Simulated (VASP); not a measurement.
These are LDA (Ceperley-Alder, Perdew-Zunger), VASP's LDA PAW potentials (set 64) (plane waves; VASP) values and carry that method's errors.

The input files of a VASP run:

**INCAR**
```
! general
SYSTEM =Rh
PREC   =Accurate
ENCUT  =400
LREAL  =F
LASPH  =T

! electronic loop
EDIFF  =1E-8
NELM   =100
ALGO   =Normal
LMAXMIX=4

! smearing
ISMEAR =1
SIGMA  =0.1

! ions
IBRION =1
NSW    =30
ISIF   =2
EDIFFG =-0.001

! output
LWAVE  =F
LCHARG =F
```

KPOINTS:
```
Regular mesh
0
Gamma
  15 15 15
0 0 0
```

**POSCAR**
```
Rh
1
    0.0000000000     1.9006777204     1.9006777204
    1.9006777204    -0.0000000000     1.9006777204
    1.9006777204     1.9006777204    -0.0000000000
Rh
1
Direct
  0.0000000000   0.0000000000   0.0000000000
```

POTCAR, in this order: Rh_pv (LDA.64 set). Program: vasp_std.

Output of the run:

### OSZICAR
```
       N       E                     dE             d eps       ncg     rms          rms(c)
DAV:   1     0.946195090558E+02    0.94620E+02   -0.81676E+03  2672   0.120E+03
DAV:   2    -0.802378121714E+01   -0.10264E+03   -0.98122E+02  2703   0.344E+02
DAV:   3    -0.924035402796E+01   -0.12166E+01   -0.12132E+01  3027   0.432E+01
DAV:   4    -0.924775913322E+01   -0.74051E-02   -0.74044E-02  2924   0.346E+00
DAV:   5    -0.924787686050E+01   -0.11773E-03   -0.11773E-03  3005   0.404E-01    0.106E+01
DAV:   6    -0.869397546561E+01    0.55390E+00   -0.13062E+00  2733   0.168E+01    0.348E+00
DAV:   7    -0.867299709202E+01    0.20978E-01   -0.18081E-02  3021   0.163E+00    0.170E+00
DAV:   8    -0.866753377786E+01    0.54633E-02   -0.40590E-03  2766   0.105E+00    0.151E-01
DAV:   9    -0.866743950698E+01    0.94271E-04   -0.86792E-05  3111   0.146E-01    0.441E-02
DAV:  10    -0.866744493583E+01   -0.54288E-05   -0.28645E-06  2898   0.248E-02    0.278E-03
DAV:  11    -0.866744495562E+01   -0.19789E-07   -0.13406E-07  3048   0.496E-03    0.770E-04
DAV:  12    -0.866744495697E+01   -0.13565E-08   -0.67510E-09  1698   0.137E-03
   1 F= -.86674450E+01 E0= -.86673813E+01  d E =-.866744E+01
```

**OUTCAR**
```
------------------------ aborting loop because EDIFF is reached ----------------------------------------
  FORCE on cell =-STRESS in cart. coord.  units (eV):
  Direction    XX          YY          ZZ          XY          YZ          ZX
  --------------------------------------------------------------------------------------
  Total       -0.9810467     -0.9810467     -0.9810467      0.0000000     -0.0000000     -0.0000000
  in kB     -114.4576533   -114.4576533   -114.4576533      0.0000000     -0.0000000     -0.0000000
  external PRESSURE =    -114.4576533 kB  Pullay stress =       0.0000000 kB
  volume of cell :       13.73
      direct lattice vectors                 reciprocal lattice vectors
     0.000000000  1.900677720  1.900677720    -0.263064061  0.263064061  0.263064061
     1.900677720  0.000000000  1.900677720     0.263064061 -0.263064061  0.263064061
     1.900677720  1.900677720  0.000000000     0.263064061  0.263064061 -0.263064061
 POSITION                                       TOTAL-FORCE (eV/Angst)
 -----------------------------------------------------------------------------------
      0.00000      0.00000      0.00000         0.000000      0.000000     -0.000000
 -----------------------------------------------------------------------------------
    total drift:                                0.000000     -0.000000     -0.000000
  FREE ENERGIE OF THE ION-ELECTRON SYSTEM (eV)
  ---------------------------------------------------
  free  energy   TOTEN  =        -8.6674449570 eV

  energy  without entropy=       -8.6672540480  energy(sigma->0) =       -8.66738132

 reached required accuracy - stopping structural energy minimisation
```
(Selected blocks of OUTCAR.)

The compound is Rh in the fcc structure. This cell is one point of a volume scan, at 1.04 of the reference volume. The start is the result of an earlier pass.
